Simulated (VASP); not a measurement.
MgSe (rock salt), at 0.96 of the tabulated volume:

```
CELL_PARAMETERS angstrom
      0.00000     2.69310     2.69310
      2.69310     0.00000     2.69310
      2.69310     2.69310     0.00000
ATOMIC_POSITIONS crystal
  Mg 0.00000 0.00000 0.00000
  Se 0.50000 0.50000 0.50000
```

The lowest empty band near X, direction along the valley's axis, from PBE with spin-orbit coupling in VASP (PAW); its two spin partners are averaged. The gap over the points computed is 1.72 eV, and the next band on that side lies 1.99 eV away at the edge.

Numerical set-up: 400 eV cut-off, 10×10×10 Γ-centred mesh, Gaussian smearing of 0.050 eV, potentials Mg Se.

```tsv
distance from the edge in k (1/Å)	distance in energy (meV)
0.025	4.8
0.035	9.5
0.050	19.4
0.070	38.0
```

Question: Fit E(1 + αE) = ħ²k²/2m* (ħ²/2m0 = 3.810 eV Å²) and predict the row at 0.095 1/Å.

Answer: The rows don't resolve α, so a parabola serves: the electron mass is m* = 0.491 m0, and so 70.0 meV. The run gave 69.9 meV, -0.1 meV from the fit.

Left out are points under 3 meV from the edge, since the levels carry 0.1 meV, and points farther than half the way to the next band.

The compound is MgSe in the rock salt structure. The cell was not relaxed at this level.
